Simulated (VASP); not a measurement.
All values below come from PBE GGA, VASP's PBE PAW potentials (set 64) (plane waves; VASP).

VASP ran on this input.

INCAR:
```
SYSTEM = Pb31ITe32
PREC = Normal
ENCUT = 400
EDIFF = 1E-5
NELM = 100
ALGO = Fast
LREAL = Auto
LASPH = .TRUE.
ISMEAR = 0
SIGMA = 0.05
GGA = PE
LMAXMIX = 4
LWAVE = .FALSE.
LCHARG = .FALSE.
NELMIN = 4
ISYM = 0
NELECT = 325.0
ISPIN = 2
NUPDOWN = 1
MAGMOM = 64*0.0156
LORBIT = 10
IBRION = 2
ISIF = 2
NSW = 120
EDIFFG = -0.03
```

**KPOINTS**
```
Automatic mesh
0
Gamma
1 1 1
0 0 0
```

File POSCAR:
```
Pb31ITe32
1.0
 13.1200611136   0.0000000000   0.0000000000
  0.0000000000  13.1200611136   0.0000000000
  0.0000000000   0.0000000000  13.1200611136
Te Pb I
32 31 1
Cart
  9.8567178432   3.2624615183   3.2714113404
  0.0125937525   6.5618895973   3.2004638464
 13.1198960121   3.1888721084   6.5584197951
  3.2855490722   3.2613169517   3.2693017973
  6.5584553964   6.5630905263   3.0086034855
  9.8580057491   9.8331314633   3.2695397112
 13.1178493088   0.0025325195   3.2231556481
  6.5582117490   2.9588098884   6.5615594165
 10.1547536330   6.5637276995   6.5622012985
 13.1141803663   9.9010274056   6.5598507660
  9.8556384650   3.2632021576   9.8405784388
 13.1196383367   6.5630684545   9.9114925869
 13.1196395752   3.1956282904  13.1176621970
  3.2813946849   9.8377438299   3.2692722116
  6.5585138161  13.1089421465   3.2008184633
  3.0762555429   6.5634644809   6.5607729646
  6.5560390222  10.0409358630   6.5611095126
  9.9307035092  13.1183154829   6.5603695372
  3.2830109820   3.2628662604   9.8444750550
  6.5552596027   6.5650273911  10.0724529027
  9.8561341645   9.8357457260   9.8446868640
 13.1172665891   0.0035926217   9.8694417887
  6.5595336581   3.1899678985  13.1153625626
  9.9295085996   6.5604046320  13.1161404024
 13.1170964232   9.8538154955  13.1197871523
  3.2178489494   0.0046172723   6.5599111787
  3.2798983459   9.8391958087   9.8468668710
  6.5569653720   0.0003262198   9.9114560712
  3.2215279064   6.5610632696   0.0020271662
  6.5587021231   9.8978724823   0.0015157921
  9.9231574234   0.0002386264   0.0003189684
  3.2638964987   0.0030890685  13.1195655807
  6.5215870183  13.1170676378  13.1194113032
  9.7616749922   3.3578585218   0.0062498356
  9.7640563397   0.0192832387   3.3486939898
 13.1162622498   0.0038964955   0.0033053921
  3.3408622882   3.3469671025   0.0051000118
  6.5179271274   6.6035103895  13.0895548723
  9.7730158576   9.7782940201   0.0054279897
  3.3375174886   0.0128580679   3.3448232215
  6.5455316166   3.4145432892   3.4006079200
  9.7091584275   6.5772635117   3.3996604115
  6.5313694461  13.0492362226   6.5667978437
  9.7091875658   3.4124443838   6.5663318965
  9.7710434335   0.0141392721   9.7770723207
  0.0012285507   6.6010117407  13.1198064886
  3.3441872646   9.7748936243   0.0045828334
 13.1004989096   3.3547380766   3.3539539089
  3.3721561320   6.5692490397   3.3874672564
  6.5516958609   9.7505685771   3.3900749447
  0.0106482442  13.1098209649   6.5697607641
  3.3704841888   3.3951426431   6.5644208192
  9.7274478491   9.7510719112   6.5646539811
  3.3417841732   0.0104108262   9.7784357417
  6.5500489508   3.3988115724   9.7390603246
  9.7232506051   6.5707038393   9.7381181927
 13.1073681616   9.7820926452   3.3449212625
  0.0692705010   6.5880814771   6.5656082044
  3.3728181886   9.7487482079   6.5621485860
 13.1105380261   3.3478633863   9.7831759870
  3.3730403887   6.5676839240   9.7361862099
  6.5544406157   9.7471722367   9.7377616446
 13.1109212802   9.7778905808   9.7784591400
  6.5863443285   6.5322037272   6.5538662968
```

POTCAR, in this order: Te Pb I (PBE.64 set). Program: vasp_gam.

Output of the run:

### OSZICAR
```
...
RMM:   2    -0.215630369885E+03   -0.47494E-02   -0.55360E-02   784   0.374E-01    0.160E-01
RMM:   3    -0.215631426973E+03   -0.10571E-02   -0.11029E-02   886   0.153E-01    0.156E-01
RMM:   4    -0.215631494258E+03   -0.67285E-04   -0.14104E-03   892   0.602E-02    0.937E-02
RMM:   5    -0.215631470639E+03    0.23619E-04   -0.32751E-04   815   0.308E-02    0.421E-02
RMM:   6    -0.215631477400E+03   -0.67612E-05   -0.11196E-04   821   0.172E-02    0.192E-02
RMM:   7    -0.215631477969E+03   -0.56918E-06   -0.19114E-05   472   0.772E-03
  49 F= -.21563148E+03 E0= -.21562570E+03  d E =-.232545E-01  mag=     1.0000
       N       E                     dE             d eps       ncg     rms          rms(c)
DAV:   1    -0.215631153358E+03    0.32404E-03   -0.94396E-02   880   0.482E-01    0.189E-01
RMM:   2    -0.215631645010E+03   -0.49165E-03   -0.57105E-03   784   0.120E-01    0.513E-02
RMM:   3    -0.215631749863E+03   -0.10485E-03   -0.11116E-03   887   0.491E-02    0.495E-02
RMM:   4    -0.215631755452E+03   -0.55885E-05   -0.14242E-04   834   0.193E-02    0.295E-02
RMM:   5    -0.215631752396E+03    0.30553E-05   -0.33107E-05   527   0.100E-02
  50 F= -.21563175E+03 E0= -.21562615E+03  d E =-.235289E-01  mag=     1.0000
       N       E                     dE             d eps       ncg     rms          rms(c)
DAV:   1    -0.215628556127E+03    0.31993E-02   -0.21193E+00   784   0.225E+00    0.865E-01
RMM:   2    -0.215639985287E+03   -0.11429E-01   -0.13252E-01   784   0.567E-01    0.222E-01
RMM:   3    -0.215642364547E+03   -0.23793E-02   -0.24709E-02   886   0.234E-01    0.230E-01
RMM:   4    -0.215642530589E+03   -0.16604E-03   -0.33152E-03   898   0.924E-02    0.147E-01
RMM:   5    -0.215642456084E+03    0.74504E-04   -0.71409E-04   813   0.461E-02    0.643E-02
RMM:   6    -0.215642471394E+03   -0.15309E-04   -0.25487E-04   833   0.262E-02    0.299E-02
RMM:   7    -0.215642473533E+03   -0.21390E-05   -0.52686E-05   607   0.118E-02
  51 F= -.21564247E+03 E0= -.21563722E+03  d E =-.107211E-01  mag=     1.0000
       N       E                     dE             d eps       ncg     rms          rms(c)
DAV:   1    -0.215640517429E+03    0.19540E-02   -0.52705E-01   832   0.112E+00    0.435E-01
RMM:   2    -0.215643404181E+03   -0.28868E-02   -0.33296E-02   784   0.284E-01    0.111E-01
RMM:   3    -0.215644004057E+03   -0.59988E-03   -0.62468E-03   886   0.117E-01    0.115E-01
RMM:   4    -0.215644044066E+03   -0.40009E-04   -0.82835E-04   900   0.465E-02    0.740E-02
RMM:   5    -0.215644024522E+03    0.19544E-04   -0.19259E-04   813   0.238E-02    0.316E-02
RMM:   6    -0.215644028081E+03   -0.35592E-05   -0.63226E-05   670   0.134E-02
  52 F= -.21564403E+03 E0= -.21563896E+03  d E =-.122757E-01  mag=     1.0000
       N       E                     dE             d eps       ncg     rms          rms(c)
DAV:   1    -0.215643208325E+03    0.81620E-03   -0.14033E+00   784   0.187E+00    0.661E-01
RMM:   2    -0.215650432919E+03   -0.72246E-02   -0.82312E-02   784   0.460E-01    0.184E-01
RMM:   3    -0.215652046782E+03   -0.16139E-02   -0.16138E-02   878   0.189E-01    0.190E-01
RMM:   4    -0.215652149476E+03   -0.10269E-03   -0.20885E-03   894   0.751E-02    0.112E-01
RMM:   5    -0.215652116874E+03    0.32602E-04   -0.47764E-04   813   0.382E-02    0.498E-02
RMM:   6    -0.215652127590E+03   -0.10715E-04   -0.15994E-04   837   0.212E-02    0.273E-02
RMM:   7    -0.215652129238E+03   -0.16482E-05   -0.29713E-05   512   0.954E-03
  53 F= -.21565213E+03 E0= -.21564715E+03  d E =-.810116E-02  mag=     1.0000
       N       E                     dE             d eps       ncg     rms          rms(c)
DAV:   1    -0.215651229461E+03    0.89813E-03   -0.43652E-01   832   0.104E+00    0.371E-01
RMM:   2    -0.215653503393E+03   -0.22739E-02   -0.25754E-02   784   0.257E-01    0.101E-01
RMM:   3    -0.215654009708E+03   -0.50632E-03   -0.50835E-03   880   0.105E-01    0.107E-01
RMM:   4    -0.215654040654E+03   -0.30946E-04   -0.65572E-04   898   0.420E-02    0.634E-02
RMM:   5    -0.215654028178E+03    0.12477E-04   -0.15161E-04   808   0.214E-02    0.285E-02
RMM:   6    -0.215654030401E+03   -0.22229E-05   -0.46595E-05   601   0.120E-02
  54 F= -.21565403E+03 E0= -.21564911E+03  d E =-.100023E-01  mag=     1.0000
       N       E                     dE             d eps       ncg     rms          rms(c)
DAV:   1    -0.215641712116E+03    0.12316E-01   -0.17387E+00   784   0.208E+00    0.734E-01
RMM:   2    -0.215650682323E+03   -0.89702E-02   -0.10216E-01   784   0.512E-01    0.204E-01
RMM:   3    -0.215652700555E+03   -0.20182E-02   -0.20138E-02   880   0.210E-01    0.213E-01
RMM:   4    -0.215652825334E+03   -0.12478E-03   -0.25622E-03   893   0.836E-02    0.124E-01
RMM:   5    -0.215652786265E+03    0.39069E-04   -0.59352E-04   815   0.425E-02    0.562E-02
RMM:   6    -0.215652799926E+03   -0.13661E-04   -0.19849E-04   844   0.237E-02    0.308E-02
RMM:   7    -0.215652802257E+03   -0.23310E-05   -0.37862E-05   543   0.105E-02
  55 F= -.21565280E+03 E0= -.21564800E+03  d E =-.877418E-02  mag=     1.0000
       N       E                     dE             d eps       ncg     rms          rms(c)
DAV:   1    -0.215648779293E+03    0.40206E-02   -0.88570E-01   784   0.148E+00    0.519E-01
RMM:   2    -0.215653291517E+03   -0.45122E-02   -0.51364E-02   784   0.364E-01    0.145E-01
RMM:   3    -0.215654288692E+03   -0.99717E-03   -0.99217E-03   878   0.149E-01    0.151E-01
RMM:   4    -0.215654351624E+03   -0.62933E-04   -0.12588E-03   888   0.590E-02    0.878E-02
RMM:   5    -0.215654335655E+03    0.15969E-04   -0.29083E-04   812   0.300E-02    0.381E-02
RMM:   6    -0.215654344688E+03   -0.90333E-05   -0.93891E-05   774   0.164E-02
  56 F= -.21565434E+03 E0= -.21564945E+03  d E =-.103166E-01  mag=     1.0000
       N       E                     dE             d eps       ncg     rms          rms(c)
DAV:   1    -0.215653097963E+03    0.12377E-02   -0.12128E+00   784   0.174E+00    0.560E-01
RMM:   2    -0.215658948512E+03   -0.58505E-02   -0.68002E-02   784   0.421E-01    0.168E-01
RMM:   3    -0.215660317169E+03   -0.13687E-02   -0.13693E-02   879   0.173E-01    0.193E-01
RMM:   4    -0.215660407917E+03   -0.90747E-04   -0.17189E-03   882   0.679E-02    0.125E-01
RMM:   5    -0.215660367209E+03    0.40707E-04   -0.42765E-04   812   0.355E-02    0.573E-02
RMM:   6    -0.215660375268E+03   -0.80585E-05   -0.15440E-04   820   0.206E-02    0.268E-02
RMM:   7    -0.215660375799E+03   -0.53111E-06   -0.29114E-05   508   0.938E-03
  57 F= -.21566038E+03 E0= -.21565571E+03  d E =-.603111E-02  mag=     1.0000
       N       E                     dE             d eps       ncg     rms          rms(c)
DAV:   1    -0.215658160354E+03    0.22149E-02   -0.57338E-01   792   0.120E+00    0.391E-01
RMM:   2    -0.215660979636E+03   -0.28193E-02   -0.32648E-02   784   0.291E-01    0.117E-01
RMM:   3    -0.215661654637E+03   -0.67500E-03   -0.67324E-03   883   0.120E-01    0.135E-01
RMM:   4    -0.215661696039E+03   -0.41401E-04   -0.82521E-04   882   0.472E-02    0.868E-02
RMM:   5    -0.215661677084E+03    0.18954E-04   -0.21457E-04   814   0.249E-02    0.401E-02
RMM:   6    -0.215661680853E+03   -0.37688E-05   -0.76119E-05   745   0.146E-02
  58 F= -.21566168E+03 E0= -.21565717E+03  d E =-.733616E-02  mag=     1.0000
       N       E                     dE             d eps       ncg     rms          rms(c)
DAV:   1    -0.215661482114E+03    0.19497E-03   -0.56278E-01   800   0.119E+00    0.445E-01
RMM:   2    -0.215664427053E+03   -0.29449E-02   -0.34940E-02   784   0.297E-01    0.123E-01
RMM:   3    -0.215665109848E+03   -0.68279E-03   -0.69936E-03   886   0.122E-01    0.126E-01
RMM:   4    -0.215665146797E+03   -0.36949E-04   -0.82172E-04   878   0.479E-02    0.791E-02
RMM:   5    -0.215665128638E+03    0.18159E-04   -0.21762E-04   817   0.253E-02    0.358E-02
RMM:   6    -0.215665132342E+03   -0.37041E-05   -0.68611E-05   708   0.140E-02
  59 F= -.21566513E+03 E0= -.21566083E+03  d E =-.345149E-02  mag=     1.0000
```

### OUTCAR
```
------------------------ aborting loop because EDIFF is reached ----------------------------------------
  FORCE on cell =-STRESS in cart. coord.  units (eV):
  Direction    XX          YY          ZZ          XY          YZ          ZX
  --------------------------------------------------------------------------------------
  Total       52.2389808     51.8483557     56.2200161     -2.6088927      2.9416802     -3.0666727
  in kB       37.0593420     36.7822249     39.8835653     -1.8507989      2.0868847     -2.1755568
  external PRESSURE =      37.9083774 kB  Pullay stress =       0.0000000 kB
  volume of cell :     2258.43
      direct lattice vectors                 reciprocal lattice vectors
    13.120061114  0.000000000  0.000000000     0.076219157  0.000000000  0.000000000
     0.000000000 13.120061114  0.000000000     0.000000000  0.076219157  0.000000000
     0.000000000  0.000000000 13.120061114     0.000000000  0.000000000  0.076219157
  FREE ENERGIE OF THE ION-ELECTRON SYSTEM (eV)
  ---------------------------------------------------
  free  energy   TOTEN  =      -215.6651323418 eV

  energy  without entropy=     -215.6565311878  energy(sigma->0) =     -215.66083176

 total charge

# of ion       s       p       d       tot
------------------------------------------
    1        1.364   2.019   0.014   3.397
    2        1.374   2.012   0.015   3.400
    3        1.373   2.010   0.015   3.398
    4        1.364   2.028   0.014   3.406
    5        1.384   1.989   0.018   3.391
    6        1.364   2.028   0.015   3.407
    7        1.369   2.032   0.015   3.416
    8        1.389   1.972   0.020   3.381
    9        1.389   1.974   0.020   3.383
   10        1.372   2.027   0.020   3.420
   11        1.365   2.027   0.014   3.406
   12        1.373   2.026   0.020   3.419
   13        1.370   2.029   0.015   3.413
   14        1.364   2.034   0.016   3.414
   15        1.374   2.012   0.015   3.400
   16        1.397   1.959   0.020   3.376
   17        1.398   1.958   0.020   3.376
   18        1.373   2.010   0.015   3.398
   19        1.365   2.030   0.016   3.411
   20        1.393   1.977   0.020   3.389
   21        1.365   2.030   0.016   3.411
   22        1.371   2.032   0.018   3.421
   23        1.372   2.014   0.015   3.401
   24        1.373   2.015   0.015   3.402
   25        1.369   2.036   0.017   3.422
   26        1.373   2.026   0.020   3.419
   27        1.365   2.028   0.016   3.409
   28        1.373   2.026   0.020   3.419
   29        1.370   2.032   0.020   3.423
   30        1.370   2.031   0.020   3.421
   31        1.370   2.029   0.015   3.414
   32        1.369   2.037   0.018   3.424
   33        1.802   1.067   0.121   2.990
   34        1.796   1.044   0.097   2.936
   35        1.795   1.045   0.098   2.938
   36        1.802   1.081   0.125   3.008
   37        1.796   1.069   0.108   2.973
   38        1.803   1.119   0.120   3.042
   39        1.796   1.071   0.108   2.976
   40        1.797   1.067   0.107   2.971
   41        1.792   0.995   0.093   2.881
   42        1.793   0.996   0.094   2.882
   43        1.790   1.147   0.118   3.054
   44        1.792   1.006   0.096   2.894
   45        1.795   1.069   0.108   2.972
   46        1.803   1.064   0.121   2.988
   47        1.796   1.090   0.110   2.997
   48        1.794   1.043   0.097   2.935
   49        1.794   1.049   0.099   2.943
   50        1.794   1.052   0.099   2.945
   51        1.803   1.056   0.121   2.980
   52        1.786   1.068   0.100   2.954
   53        1.787   1.066   0.100   2.953
   54        1.796   1.084   0.112   2.991
   55        1.787   1.072   0.102   2.961
   56        1.787   1.072   0.102   2.961
   57        1.798   1.064   0.108   2.969
   58        1.789   1.146   0.119   3.054
   59        1.797   1.097   0.113   3.007
   60        1.795   1.067   0.108   2.970
   61        1.795   1.098   0.113   3.006
   62        1.795   1.095   0.113   3.003
   63        1.796   1.083   0.111   2.991
   64        1.550   2.703   0.032   4.285
--------------------------------------------------
tot        101.143 100.336   3.920 205.400

 magnetization (x)

# of ion       s       p       d       tot
------------------------------------------
    1       -0.000  -0.001   0.000  -0.001
    2        0.000   0.003   0.000   0.003
    3        0.000   0.014   0.000   0.014
    4        0.000   0.002   0.000   0.002
    5        0.000   0.021   0.000   0.021
    6        0.000   0.002   0.000   0.002
    7       -0.000  -0.000   0.000  -0.000
    8        0.002   0.071   0.000   0.072
    9        0.001   0.067   0.000   0.069
   10        0.000   0.005   0.000   0.005
   11        0.000   0.005   0.000   0.005
   12        0.000   0.012   0.000   0.013
   13        0.000   0.001   0.000   0.001
   14       -0.000   0.000   0.000   0.000
   15        0.000   0.003   0.000   0.003
   16        0.001   0.046   0.000   0.048
   17        0.001   0.046   0.000   0.047
...
```
(Selected blocks of OUTCAR.)

File CONTCAR:
```
Pb31ITe32
   1.00000000000000
    13.1200611136000003    0.0000000000000000    0.0000000000000000
     0.0000000000000000   13.1200611136000003    0.0000000000000000
     0.0000000000000000    0.0000000000000000   13.1200611136000003
  Te              Pb              I
    32    31     1
Direct
     0.7567675246169731    0.2433273812867899    0.2412894260461697
     0.0019148922674685    0.5038774575722416    0.2343247766824968
     0.0107797834098642    0.2351674482745951    0.5016159149434095
     0.2598659769650204    0.2422470121631523    0.2391996889507642
     0.4913335863659038    0.5078543262928916    0.1915202905294164
     0.7586149579996735    0.7404667819497154    0.2409827813156093
     0.0042825951221752    0.9971802670581785    0.2360986711573646
     0.4993528659726772    0.1798759822267131    0.5025859799813173
     0.8187155712878049    0.5021180515958373    0.5015256202560993
     0.0043903981404207    0.7414422678983970    0.5009112231030334
     0.7605410647393336    0.2391881330545922    0.7410936574410454
     0.0036637976617937    0.5019446066492954    0.7405859169627885
     0.0026972970382094    0.2356700310406355    0.9958324197224838
     0.2560314477776696    0.7433092338874847    0.2410757263031770
     0.4958938288404177    0.9982716702872896    0.2338522832559429
     0.2949763965996199    0.5000415685760382    0.4977768773305510
     0.5002157078999515    0.7038359566540614    0.4972997145991561
     0.7630508633872491    0.9903216613065754    0.5002551094942584
     0.2575565177112965    0.2382670527647743    0.7418877646625291
     0.5014824921517784    0.4993210382678803    0.7159830740552972
     0.7619015685986033    0.7442992053938650    0.7404324234860763
     0.9987983581702151    0.0009207915526759    0.7363489389715079
     0.4967277924272964    0.2360546669264139    0.9872486566680219
     0.7637565054190781    0.5049980848227220    0.9888040395548736
     0.0023368507515450    0.7411398227207898    0.9957723527998481
     0.2585052014363814    0.9965109278029295    0.5013789679142882
     0.2592083798696588    0.7418636655231526    0.7398521255701285
     0.4989954833551442    0.9955954591384786    0.7419573991258679
     0.2549448386756797    0.5006140092933571    0.9922405972623125
     0.5007566089474769    0.7434265638284309    0.9942603582369788
     0.7643898946039548    0.9981965188517047    0.9971993242464778
     0.2581523020020393    0.9982099648186593    0.9948999927780536
     0.4906213653776534    0.9973996656616108    0.0002003486508374
     0.7259054949940851    0.2750101445416099    0.0068732238447844
     0.7254636455819946    0.0066644421299055    0.2708385121161571
     0.9970843124821313    0.0023626296456586    0.0059761703152537
     0.2358161355450419    0.2692118894444668    0.0064071685402504
     0.4867094078713620    0.5111676579808163    0.9588252084648144
     0.7317654509324257    0.7649909376238697    0.0092104076813297
     0.2371361556455175    0.0092737590010678    0.2705760192504112
     0.4948480437089447    0.2799491660702016    0.2831265268026859
     0.7184634923361393    0.5047827128027336    0.2824637440587902
     0.4893698584171359    0.9498785286245891    0.5135167256588149
     0.7251591982986457    0.2748687930570820    0.5079114381518895
     0.7307442790355185    0.0050932786937648    0.7656799697687894
     0.0013615362609642    0.5072767676236846    0.0010585639009611
     0.2333279012863982    0.7670888380155243    0.0098240063593417
     0.9928575250973650    0.2740878831454275    0.2725106608196536
     0.2473940717565581    0.5074790286467976    0.2680900577431551
     0.4908554402639437    0.7523895018789180    0.2678477949988821
     0.0004025153167981    0.9965723368361280    0.5044092427220761
     0.2489491648585244    0.2692740016433715    0.5090817505255469
     0.7305387403094902    0.7510935674729525    0.5063167735280110
     0.2304800149870433    0.0044412360393724    0.7640889440073761
     0.4931296447366041    0.2681848882024120    0.7521666139827425
     0.7322967122735174    0.5099494500730285    0.7530192368903770
     0.9919454856600294    0.7633939991482765    0.2701425282875356
     0.0486714198832918    0.5101917222091478    0.5121410638295858
     0.2357728288222003    0.7650046222944870    0.5058468095650116
     0.9945127347550865    0.2699304500456844    0.7642707871353034
     0.2352768373996900    0.5077306000564543    0.7619384932092126
     0.4941509001731028    0.7639353733066314    0.7640717631198042
     0.9955775136273173    0.7692284132179937    0.7651447328667224
     0.5550218219930929    0.4442291051859747    0.4598856197965489
```

### OUTCAR
```
 val. band max:        4.1053331282   @ k =   0.0000   0.0000   0.0000

 cond. band min:       4.1818211880   @ k =   0.0000   0.0000   0.0000


 Fermi energy:         4.3638813984

 spin component 1

 k-point     1 :       0.0000    0.0000    0.0000
  band No.  band energies     occupation
      1      -8.6632      1.00000
      2      -7.6397      1.00000
      3      -7.1275      1.00000
      4      -7.1218      1.00000
      5      -7.0154      1.00000
      6      -7.0095      1.00000
      7      -7.0059      1.00000
      8      -6.9044      1.00000
      9      -6.6579      1.00000
     10      -6.6432      1.00000
     11      -6.5888      1.00000
     12      -6.5695      1.00000
     13      -6.5618      1.00000
     14      -6.5548      1.00000
     15      -6.5095      1.00000
     16      -6.4772      1.00000
     17      -6.4728      1.00000
     18      -6.4623      1.00000
     19      -6.4274      1.00000
     20      -6.4112      1.00000
     21      -6.2796      1.00000
     22      -6.2771      1.00000
     23      -6.2458      1.00000
     24      -6.2362      1.00000
     25      -6.1613      1.00000
     26      -6.1510      1.00000
     27      -6.1209      1.00000
     28      -6.0199      1.00000
     29      -5.9992      1.00000
     30      -5.9964      1.00000
     31      -5.9933      1.00000
     32      -5.9882      1.00000
     33      -5.9647      1.00000
     34      -4.2820      1.00000
     35      -4.2533      1.00000
     36      -4.2268      1.00000
     37      -3.8740      1.00000
     38      -3.8370      1.00000
     39      -3.8311      1.00000
     40      -3.8042      1.00000
     41      -3.7937      1.00000
     42      -3.7875      1.00000
     43      -3.7860      1.00000
     44      -3.7670      1.00000
     45      -3.7551      1.00000
     46      -3.7232      1.00000
     47      -3.7017      1.00000
     48      -3.6875      1.00000
     49      -3.6112      1.00000
...
```

The cell is charged, with a uniform compensating background. The supercell is sampled at Γ alone, which is coarse: total energies, pressure and levels can be off, energies of defects by several tenths of an eV. Unless said otherwise, spin-orbit coupling is left out, though it shifts the bands of the heavy elements here.

The cell is a supercell with a defect, built from PbTe (rock salt): I_Pb, charge -2.
